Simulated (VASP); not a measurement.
A convergence study with VASP on K (bcc): a few settings are varied, all else stays as given below, so the limit is that of these other settings. The cell's lengths are 1 % over those of the tabulated start, so it is off equilibrium.

```
CELL_PARAMETERS angstrom
     -2.66640     2.66640     2.66640
      2.66640    -2.66640     2.66640
      2.66640     2.66640    -2.66640
ATOMIC_POSITIONS crystal
  K  0.00000 0.00000 0.00000
```

All values below come from PBE GGA, VASP's PBE PAW potentials (set 64) (plane waves; VASP 6.6.1). The last row used: 900 eV cut-off, 8×8×8 Γ-centred mesh, first-order Methfessel-Paxton smearing of 0.10 eV, potentials K_pv.

Energies of different potentials or hybrids have different zeros.

```csv
setting,E (eV/atom),pressure (GPa),plane waves
"ENCUT = 520, POTCAR K_sv",-1.0398,-0.10,2093
"ENCUT = 700, POTCAR K_sv",-1.0399,-0.09,3252
"ENCUT = 900, POTCAR K_sv",-1.0398,-0.09,4729
"ENCUT = 300, POTCAR K_pv",?,-0.09,935
"ENCUT = 400, POTCAR K_pv",?,-0.08,1409
"ENCUT = 520, POTCAR K_pv",-1.0202,-0.08,2093
"ENCUT = 700, POTCAR K_pv",-1.0202,-0.08,3252
"ENCUT = 900, POTCAR K_pv",-1.0202,-0.08,4729
```

### Question
Fill in the missing entries.

### Answer

- ENCUT = 400, POTCAR K_pv, E (eV/atom): -1.0203
- ENCUT = 300, POTCAR K_pv, E (eV/atom): -1.0204

Left out are rungs that failed or repeat a setting and relaxations that didn't move; long series are thinned to 24 rows.

The compound is K in the bcc structure. The cell was not relaxed at this level.
